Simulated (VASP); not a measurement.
# ThPb3 (Pm-3m) in VASP: notebook

ThPb3 is run at these levels: PBEsol; tasks: single point, relaxation of cell and atoms.

All numbers are computed with VASP 6.6.1; they aren't measurements. Logs are shortened: lines on timing, memory, paths and dates and some standing lists are left out, and cuts for length are marked.

## Step 1: The cell of the first run

Symmetry: Pm-3m, No. 221, cubic system. The conventional cell has a = 4.837 Å, b = 4.837 Å, c = 4.837 Å, α = 90.00°, β = 90.00°, γ = 90.00°. Th (site symmetry m-3m) has 12 Pb at 3.42 Å within 4.5 Å. Pb (site symmetry 4/mmm) has 4 Th at 3.42 Å and 8 Pb at 3.42 Å within 4.5 Å.

## Step 2: Single point, PBEsol

File INCAR:

```
  PREC = Accurate
  ENCUT = 520
  EDIFF = 1E-6
  ISMEAR = 0
  SIGMA = 0.15
  LREAL = False
  LASPH = True
  NELM = 100
  ALGO = Normal
  ISIF = 2
  LWAVE = False
  LCHARG = False
  GGA = PS
  NBANDS = 35
```

File KPOINTS:

```
Automatic mesh
0
Gamma
  8 8 8
```

File POSCAR:

```
ThPb3
1.0
    4.8366276646      0.0000000000      0.0000000000
    0.0000000000      4.8366276646      0.0000000000
    0.0000000000      0.0000000000      4.8366276646
Th Pb
1 3
Direct
    0.0000000000      0.0000000000      0.0000000000
    0.0000000000      0.5000000000      0.5000000000
    0.5000000000      0.5000000000      0.0000000000
    0.5000000000      0.0000000000      0.5000000000
```

Potentials or basis: VASP PAW PBE potentials, release 64 (Th, Pb_d).

Launch:

```console
cat potpaw_PBE.64/Th/POTCAR potpaw_PBE.64/Pb_d/POTCAR > POTCAR
mpirun -np 1 vasp_std > vasp.out
```

OUTCAR:

```text
PREC = Accurate
   ENCUT = 520
   EDIFF = 1E-6
   ISMEAR = 0
   LREAL = False
   LASPH = True
   NELM = 100
   ISIF = 2
   GGA = PS

 ion  position               nearest neighbor table
   1  0.000  0.000  0.000-   2 3.42   3 3.42   4 3.42   2 3.42   4 3.42   2 3.42   3 3.42   2 3.42
                             3 3.42   4 3.42   4 3.42   3 3.42
   2  0.000  0.500  0.500-   1 3.42   3 3.42   4 3.42   1 3.42   3 3.42   1 3.42   4 3.42   1 3.42
                             3 3.42   4 3.42   3 3.42   4 3.42
   3  0.500  0.500  0.000-   1 3.42   2 3.42   4 3.42   2 3.42   4 3.42   1 3.42   4 3.42   4 3.42
                             1 3.42   2 3.42   2 3.42   1 3.42
   4  0.500  0.000  0.500-   1 3.42   2 3.42   3 3.42   1 3.42   3 3.42   2 3.42   3 3.42   3 3.42
                             1 3.42   2 3.42   1 3.42   2 3.42

  LATTYP: Found a simple cubic cell.
 ALAT       =     4.8366276646

  Lattice vectors:

 A1 = (   4.8366276646,   0.0000000000,   0.0000000000)
 A2 = (   0.0000000000,   4.8366276646,   0.0000000000)
 A3 = (   0.0000000000,   0.0000000000,   4.8366276646)

Analysis of symmetry for initial positions (statically):
=====================================================================
 Subroutine PRICEL returns:
 Original cell was already a primitive cell.

 Routine SETGRP: Setting up the symmetry group for a
 simple cubic supercell.

 Subroutine GETGRP returns: Found 48 space group operations
 (whereof 48 operations were pure point group operations)
 out of a pool of 48 trial point group operations.

The static configuration has the point symmetry O_h .

Analysis of symmetry for dynamics (positions and initial velocities):
=====================================================================
 Subroutine PRICEL returns:
 Original cell was already a primitive cell.

 Routine SETGRP: Setting up the symmetry group for a
 simple cubic supercell.

 Subroutine GETGRP returns: Found 48 space group operations
 (whereof 48 operations were pure point group operations)
 out of a pool of 48 trial point group operations.

The dynamic configuration has the point symmetry O_h .

 Subroutine INISYM returns: Found 48 space group operations
 (whereof 48 operations are pure point group operations),
 and found     1 'primitive' translations

----------------------------------------------------------------------------------------

                                     Primitive cell

  volume of cell :     113.1431

  direct lattice vectors                    reciprocal lattice vectors
     4.836627665  0.000000000  0.000000000     0.206755630  0.000000000  0.000000000
     0.000000000  4.836627665  0.000000000     0.000000000  0.206755630  0.000000000
     0.000000000  0.000000000  4.836627665     0.000000000  0.000000000  0.206755630

  length of vectors
     4.836627665  4.836627665  4.836627665     0.206755630  0.206755630  0.206755630

  position of ions in fractional coordinates (direct lattice)
     0.000000000  0.000000000  0.000000000
     0.000000000  0.500000000  0.500000000
     0.500000000  0.500000000  0.000000000
     0.500000000  0.000000000  0.500000000

  ion indices of the primitive-cell ions
   primitive index   ion index
                 1           1
                 2           2
                 3           3
                 4           4

----------------------------------------------------------------------------------------

 KPOINTS: Automatic mesh

Automatic generation of k-mesh.
 Grid dimensions read from file:
 generate k-points for:    8    8    8

 Generating k-lattice:

  Cartesian coordinates                     Fractional coordinates (reciprocal lattice)
     0.025844454  0.000000000  0.000000000     0.125000000  0.000000000  0.000000000
     0.000000000  0.025844454  0.000000000     0.000000000  0.125000000  0.000000000
     0.000000000  0.000000000  0.025844454     0.000000000  0.000000000  0.125000000

  Length of vectors
     0.025844454  0.025844454  0.025844454

  Shift w.r.t. Gamma in fractional coordinates (k-lattice)
     0.000000000  0.000000000  0.000000000

 Subroutine IBZKPT returns following result:
 ===========================================

 Found     35 irreducible k-points:

 Following reciprocal coordinates:
            Coordinates               Weight
  0.000000  0.000000  0.000000      1.000000
  0.125000  0.000000  0.000000      6.000000
  0.250000  0.000000  0.000000      6.000000
  0.375000  0.000000  0.000000      6.000000
  0.500000  0.000000  0.000000      3.000000
  0.125000  0.125000  0.000000     12.000000
[... 16 lines left out ...]
  0.375000  0.375000  0.125000     24.000000
  0.500000  0.375000  0.125000     24.000000
 [... further k-points ...]
   k-points           NKPTS =     35   k-points in BZ     NKDIM =     35   number of bands    NBANDS=     35
   number of dos      NEDOS =    301   number of ions     NIONS =      4
   total plane-waves  NPLWV =  46656
   dimension x,y,z NGX =    36 NGY =   36 NGZ =   36
   dimension x,y,z NGXF=    72 NGYF=   72 NGZF=   72
   ions per type =               1   3
   NGX,Y,Z   is equivalent  to a cutoff of  12.37, 12.37, 12.37 a.u.
   NGXF,Y,Z  is equivalent  to a cutoff of  24.75, 24.75, 24.75 a.u.
 SYSTEM =  unknown system
   PREC   = accura    normal or accurate (medium, high low for compatibility)
   ISTART =      0    job   : 0-new  1-cont  2-samecut
   ICHARG =      2    charge: 1-file 2-atom 10-const
   ISPIN  =      1    spin polarized calculation?
   LNONCOLLINEAR =      F non collinear calculations
   LSORBIT =      F    spin-orbit coupling
   LASPH  =      T    aspherical Exc in radial PAW
   ENCUT  =  520.0 eV  38.22 Ry    6.18 a.u.   8.99  8.99  8.99*2*pi/ulx,y,z
   NELM   =    100;   NELMIN=  2; NELMDL= -5     # of ELM steps
   EDIFF  = 0.1E-05   stopping-criterion for ELM
   LREAL  =      F    real-space projection
[... 7 lines left out ...]
   TEBEG  =    0.0;   TEEND  =   0.0 temperature during run
   PSTRESS=    0.0 pullay stress
   NELECT =      54.0000    total number of electrons
   NUPDOWN=      -1.0000    fix difference up-down
   EMIN   =  10.00;   EMAX   =-10.00  energy-range for DOS
   EFERMI =   0.00;   METHOD = LEGACY
   ISMEAR =     0;   SIGMA  =   0.15  broadening in eV -4-tet -1-fermi 0-gaus
   EFERMI_NEDOS =   21; number of points for ismear=-14 and -15
   IALGO  =     38    algorithm
   IMIX   =      4    mixing-type and parameters
     AMIX     =   0.40;   BMIX     =  1.00
     AMIX_MAG =   1.60;   BMIX_MAG =  1.00
  volume/ion in A,a.u.               =      28.29       190.88
  Fermi-wavevector in a.u.,A,eV,Ry     =   1.279372  2.417662 22.269909  1.636792
  Thomas-Fermi vector in A             =   2.411861
   LORBIT       =      0    0 simple, 1 ext, 2 COOP (PROOUT), +10 PAW based schemes
   GGA     = PS    functional components
   LHFCALC =     F    Hartree Fock is set to
   AEXX    =    0.0000 exact exchange contribution
   IVDW    =     0    specifies the selected vdW correction
   LEPSILON=     F    determine dielectric tensor
   LRPA    =     F    only Hartree local field effects (RPA)
 non-spin polarized calculation
 Gauss-broadening in eV      SIGMA  =   0.15
  energy-cutoff  :      520.00
  volume of cell :      113.14
 maximum number of plane-waves:      3112
 NGX is ok and might be reduce to    36
   NGX = 17   NGY = 17   NGZ = 17

 number of electron      54.0000037 magnetization

 Free energy of the ion-electron system (eV)
  ---------------------------------------------------
  ext. energy  EPLUGINS =         0.00000000
  ---------------------------------------------------
  free energy    TOTEN  =       -21.19981147 eV

  energy without entropy =      -21.16174666  energy(sigma->0) =      -21.18077907

 E-fermi :   8.3161     XC(G=0): -10.9359

 val. band max:        8.3079262790   @ k =   0.1250   0.1250   0.0000
 cond. band min:       8.3179219092   @ k =   0.1250   0.0000   0.0000
 fundamental gap:      0.0099956302
 Fermi energy:         8.3160608832

 k-point     1 :       0.0000    0.0000    0.0000
  band No.  band energies     occupation
      1     -31.8463      2.00000
      2      -9.7788      2.00000
      3      -9.7788      2.00000
      4      -9.7788      2.00000
      5      -8.7111      2.00000
      6      -8.7111      2.00000
[... 27 lines left out ...]
     34      10.0034      0.00000
     35      10.2669      0.00000

 k-point     2 :       0.1250    0.0000    0.0000
  band No.  band energies     occupation
      1     -31.8460      2.00000
      2      -9.8195      2.00000
      3      -9.7976      2.00000
      4      -9.7976      2.00000
      5      -8.7076      2.00000
      6      -8.6876      2.00000
[... 27 lines left out ...]
     34      10.0046      0.00000
     35      10.4070      0.00000

 k-point     3 :       0.2500    0.0000    0.0000
  band No.  band energies     occupation
      1     -31.8454      2.00000
      2      -9.9110      2.00000
      3      -9.8402      2.00000
      4      -9.8402      2.00000
      5      -8.6987      2.00000
      6      -8.6304      2.00000
[... 27 lines left out ...]
     34      10.3097      0.00000
     35      10.4391      0.00000
[... 723 lines left out ...]
 k-point    23 :       0.3750    0.3750    0.1250
  band No.  band energies     occupation
      1     -31.8435      2.00000
      2      -9.9845      2.00000
      3      -9.9248      2.00000
      4      -9.9217      2.00000
      5      -8.6042      2.00000
      6      -8.5731      2.00000
[... 27 lines left out ...]
     34      10.3633      0.00000
     35      10.3956      0.00000

 k-point    24 :       0.5000    0.3750    0.1250
  band No.  band energies     occupation
      1     -31.8433      2.00000
      2      -9.9683      2.00000
      3      -9.9516      2.00000
      4      -9.9221      2.00000
      5      -8.5835      2.00000
      6      -8.5660      2.00000
[... 27 lines left out ...]
     34      10.2550      0.00000
     35      10.4496      0.00000

 [... further k-points ...]

------------------------ aborting loop because EDIFF is reached ----------------------------------------

  FORCE on cell =-STRESS in cart. coord.  units (eV):
  Direction    XX          YY          ZZ          XY          YZ          ZX
  --------------------------------------------------------------------------------------
  -------------------------------------------------------------------------------------
  Total       -0.0237843     -0.0237843     -0.0237843      0.0000000     -0.0000000      0.0000000
  in kB       -0.3368001     -0.3368001     -0.3368001      0.0000000     -0.0000000      0.0000000
  external PRESSURE =      -0.3368001 kB  Pullay stress =       0.0000000 kB

 VOLUME and BASIS-vectors are now :
 -----------------------------------------------------------------------------
  energy-cutoff  :      520.00
  volume of cell :      113.14
      direct lattice vectors                 reciprocal lattice vectors
     4.836627665  0.000000000  0.000000000     0.206755630  0.000000000  0.000000000
     0.000000000  4.836627665  0.000000000     0.000000000  0.206755630  0.000000000
     0.000000000  0.000000000  4.836627665     0.000000000  0.000000000  0.206755630

 POSITION                                       TOTAL-FORCE (eV/Angst)
 -----------------------------------------------------------------------------------
      0.00000      0.00000      0.00000         0.000000      0.000000      0.000000
      0.00000      2.41831      2.41831         0.000000      0.000000      0.000000
      2.41831      2.41831      0.00000         0.000000      0.000000      0.000000
      2.41831      0.00000      2.41831         0.000000      0.000000      0.000000
 -----------------------------------------------------------------------------------
    total drift:                                0.000000      0.000000      0.000000

  FREE ENERGIE OF THE ION-ELECTRON SYSTEM (eV)
  ---------------------------------------------------
  free  energy   TOTEN  =       -21.1998114702 eV

  energy  without entropy=      -21.1617466630  energy(sigma->0) =      -21.18077907
```

Wall time 92 s (1 thread of Intel Xeon 6975P-C (Granite Rapids), shared host); peak memory 0.28 GiB.

What came out:

```
Free energy            : -21.1998 eV
Pressure               : 0.0 GPa
Band gap on the k mesh : zero (bands 27 and 28 overlap by 1.72 eV)
```

Caveat: the PAW data sets were made with another functional, which shifts forces and pressure a little; spin-orbit coupling is left out, which moves the levels of the heavy elements.

## Step 3: Single point, PBEsol

File INCAR:

```
PREC     = Accurate       # precision mode
ENCUT    = 520            # plane-wave cutoff, eV
EDIFF    = 1E-6           # SCF threshold, eV
ISMEAR   = 0              # smearing method
SIGMA    = 0.1            # smearing width, eV
LREAL    = False          # projectors in reciprocal space
LASPH    = True           # aspherical terms in the spheres
NELM     = 100            # most SCF steps
ALGO     = Normal         # electronic algorithm
ISIF     = 2              # what is computed and relaxed
LWAVE    = False          # write WAVECAR
LCHARG   = False          # write CHGCAR
GGA      = PS             # functional
NBANDS   = 35             # bands
```

File KPOINTS:

```
Automatic mesh
0
Gamma
  10 10 10
```

POSCAR is that of step 2.

Potentials or basis: VASP PAW PBE potentials, release 64 (Th, Pb_d).

Launch:

```console
cat potpaw_PBE.64/Th/POTCAR potpaw_PBE.64/Pb_d/POTCAR > POTCAR
mpirun -np 1 vasp_std > vasp.out
```

It took 2 min on 1 thread of Intel Xeon 6975P-C (Granite Rapids), shared host; peak memory 0.34 GiB.

It converged, with:

| Quantity | Value |
| --- | --- |
| Free energy | -21.1989 eV |
| Pressure | 0.0 GPa |
| Band gap on the k mesh | zero (bands 27 and 28 overlap by 1.73 eV) |

Levels at points of the mesh, in eV from the Fermi level:
```
           k point  band 23  band 24  band 25  band 26  band 27  band 28  band 29  band 30  band 31  band 32
(0.00, 0.00, 0.00)    -2.60    -2.60    -2.60     0.26     0.26     0.26     1.29     1.29     1.38     1.38
(0.50, 0.00, 0.00)    -2.79    -2.79    -2.25    -0.70    -0.24    -0.24     0.60     1.42     1.66     1.88
(0.50, 0.50, 0.00)    -4.61    -1.76    -1.76    -1.11    -0.06     0.05     0.05     1.63     1.63     1.65
(0.50, 0.50, 0.50)    -4.68    -2.72    -2.72    -2.72     1.44     1.44     1.44     1.52     1.67     1.67
```

Caveat: the PAW data sets were made with another functional, which shifts forces and pressure a little; spin-orbit coupling is left out, which moves the levels of the heavy elements.

## Step 4: Relaxation of cell and atoms, PBEsol

File INCAR:

```
SYSTEM = ThPb3
ALGO = Normal
EDIFF = 1E-6
EDIFFG = -0.005
ENCUT = 600
GGA = PS
IBRION = 2
ISIF = 3
ISMEAR = 0
LASPH = .TRUE.
LCHARG = .FALSE.
LREAL = .FALSE.
LWAVE = .FALSE.
NELM = 100
NSW = 100
PREC = Accurate
SIGMA = 0.1
```

File KPOINTS:

```
k-points
0
G
  10 10 10
  0 0 0
```

POSCAR is that of step 3.

Launch:

```console
cat potpaw_PBE.64/Th/POTCAR potpaw_PBE.64/Pb_d/POTCAR > POTCAR
mpirun -np 1 vasp_std > vasp.out
```

Run time: 2.5 min. Hardware: 1 thread of Intel Xeon 6975P-C (Granite Rapids), shared host; peak memory 0.4 GiB.

It converged, with:

```
Free energy             : -21.1992 eV
Pressure after relaxing : 0.0 GPa
Band gap on the k mesh  : zero (bands 27 and 28 overlap by 1.73 eV)
```

Final structure:
```yaml
crystal:
  lattice:
    - [4.83663, 0.00000, 0.00000]
    - [0.00000, 4.83663, 0.00000]
    - [0.00000, 0.00000, 4.83663]
  atoms:
    - { symbol: Th, position: [0.00000, 0.00000, 0.00000] }
    - { symbol: Pb, position: [0.00000, 0.50000, 0.50000] }
    - { symbol: Pb, position: [0.50000, 0.50000, 0.00000] }
    - { symbol: Pb, position: [0.50000, 0.00000, 0.50000] }
```

Levels at points of the mesh, in eV from the Fermi level:
| k point | band 24 | band 25 | band 26 | band 27 | band 28 | band 29 | band 30 | band 31 |
| --- | --- | --- | --- | --- | --- | --- | --- | --- |
| (0.00, 0.00, 0.00) | -2.60 | -2.60 | 0.26 | 0.26 | 0.26 | 1.29 | 1.29 | 1.38 |
| (0.50, 0.00, 0.00) | -2.79 | -2.25 | -0.70 | -0.24 | -0.24 | 0.60 | 1.42 | 1.65 |
| (0.50, 0.50, 0.00) | -1.76 | -1.76 | -1.11 | -0.06 | 0.05 | 0.05 | 1.63 | 1.65 |
| (0.50, 0.50, 0.50) | -2.72 | -2.72 | -2.72 | 1.44 | 1.44 | 1.44 | 1.52 | 1.67 |

Caveat: the relaxation stopped at its first step, so nothing moved; the PAW data sets were made with another functional, which shifts forces and pressure a little; spin-orbit coupling is left out, which moves the levels of the heavy elements.

## Step 5: The runs side by side

```tsv
task	cell	k mesh	cutoff (eV)	smearing	gap on the mesh (eV)	pressure (GPa)
single point	as given	8 × 8 × 8	520	gaussian 0.15 eV	none	0.0
single point	as given	10 × 10 × 10	520	gaussian 0.1 eV	none	0.0
relaxation of cell and atoms	relaxed	10 × 10 × 10	600	gaussian 0.1 eV	none	0.0
```

Alike in all rows: level PBEsol; potentials or basis VASP PAW PBE potentials, release 64 (Th, Pb_d); no spin polarisation.

Caveats: the PAW data sets were made with another functional, which shifts forces and pressure a little; spin-orbit coupling is left out, which moves the levels of the heavy elements; the relaxation stopped at its first step, so nothing moved (at least some runs).

Total energies depend on the potentials used, so only differences within one code and one set of settings carry meaning.

The gap in the log of VASP goes by the Fermi energy; the results here count the filled bands.